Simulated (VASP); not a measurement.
# CHSF₃: constrained RPA: how the levels kept from screening move one pair's Coulomb integrals

CHSF₃, molecule in box, 6 atoms in the cell. PBE, constrained RPA for the effective Coulomb interaction; PAW potentials F_GW, C_GW, S_GW, H_GW (PBE set).

Room added around the molecule (Å): 8; Target states: HOMO and LUMO; Empty bands asked for: 325; Cutoff of the response function (eV): 80.

## Input

INCAR.step1:
```
SYSTEM = HCSF3
ENCUT = 490
PREC = Accurate
ISMEAR = -1
SIGMA = 0.02
LASPH = .TRUE.
EDIFF = 1E-7
GGA = PE
ALGO = Normal
NELM = 150
LWAVE = .TRUE.
LCHARG = .FALSE.
```

INCAR.step2, as INCAR.step1 but for:
```
- NELM = 150
+ NELM = 40
+ NELMIN = 12
+ NBANDS = 341
+ LOPTICS = .TRUE.
```

INCAR.step3:
```
SYSTEM = HCSF3
ENCUT = 490
PREC = Accurate
ISMEAR = -1
SIGMA = 0.02
LASPH = .TRUE.
GGA = PE
ALGO = CRPA
NBANDS = 344
ENCUTGW = 80
PRECFOCK = Fast
LOCALIZED_BASIS = BLOCH
LWAVE = .FALSE.
LCHARG = .FALSE.
NTARGET_STATES = 16 17
```

INCAR.step4, as INCAR.step3 but for:
```
+ NCRPA_BANDS = 16 17
```

INCAR.step5 to INCAR.step6 change the same tag again: NCRPA_BANDS = 15 16 17 18, 14 15 16 17 18 19.

KPOINTS:
```
k-points
0
Gamma
  1 1 1
```

POSCAR:
```
HCSF3
1.0
   10.0200000000      0.0000000000      0.0000000000
    0.0000000000     10.6000000000      0.0000000000
    0.0000000000      0.0000000000     10.1800000000
F C S H
3 1 1 1
Direct
    0.5524950100      0.3904575500      0.6070481300
    0.3990019900      0.3772122600      0.4590324200
    0.6009980100      0.4145047200      0.4020677900
    0.5096207600      0.4385424500      0.4939047200
    0.4820658600      0.6052405700      0.5175393000
    0.4422255500      0.6227877400      0.3929518700
```

Commands (each step's output is kept before the next begins):
```
cat potpaw_PBE.64/F_GW/POTCAR potpaw_PBE.64/C_GW/POTCAR potpaw_PBE.64/S_GW/POTCAR potpaw_PBE.64/H_GW/POTCAR > POTCAR
cp INCAR.step1 INCAR
mpirun -np 4 vasp_std > vasp.out
cp INCAR.step2 INCAR
mpirun -np 4 vasp_std > vasp.out
cp INCAR.step3 INCAR
mpirun -np 4 vasp_std > vasp.out
rm WFULL*.tmp
cp INCAR.step4 INCAR
mpirun -np 4 vasp_std > vasp.out
rm WFULL*.tmp
cp INCAR.step5 INCAR
mpirun -np 4 vasp_std > vasp.out
rm WFULL*.tmp
cp INCAR.step6 INCAR
mpirun -np 4 vasp_std > vasp.out
```

## Result

- Smallest screened Coulomb mean in the table (eV): 7.65
- Largest (eV): 7.71

The same integrals with different levels kept from screening:

| Transitions left out of the screening | Number of target states | Screened Coulomb mean (eV) | Screened exchange between states (eV) | Bare exchange between states (eV) |
|---|---|---|---|---|
| nothing | 2 | 7.65 | 0.21 | 0.30 |
| HOMO and LUMO (bands 16 to 17) | 2 | 7.65 | 0.24 | 0.30 |
| HOMO-1 to LUMO+1 (bands 15 to 18) | 2 | 7.70 | 0.24 | 0.30 |
| HOMO-2 to LUMO+2 (bands 14 to 19) | 2 | 7.71 | 0.24 | 0.30 |

Target levels:

| Band | Energy (eV) | Occupation |
|---|---|---|
| 16 | -6.41 | 1.00 |
| 17 | -1.09 | 0.00 |

VASP 6.6.1 took 159 s on 4 cores (AMD EPYC 7R13 (Zen 3)), a shared host.
